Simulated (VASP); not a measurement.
Input:

```
CELL_PARAMETERS angstrom
      0.00000     3.30481     3.30481
      3.30481     0.00000     3.30481
      3.30481     3.30481     0.00000
ATOMIC_POSITIONS crystal
  Mg 0.25000 0.25000 0.25000
  Mg 0.75000 0.75000 0.75000
  Ge 0.00000 0.00000 0.00000
```

The numbers are results of vdW-DF2, VASP's PBE PAW potentials (set 64) (plane waves; VASP), not measurements. Settings: 520 eV cut-off, 6×6×6 Γ-centred mesh, Gaussian smearing of 0.050 eV, potentials Mg Ge_d.

**Question.** Give the stress tensor in GPa (positive for a compressed cell).

**Answer.** 
```
-2.19   0.00   0.00
 0.00  -2.19   0.00
 0.00   0.00  -2.19
```
The pressure is its mean diagonal, -2.19 GPa.

The compound is Mg2Ge in the antifluorite structure. This cell is one point of a volume scan, at 1.06 of the reference volume.
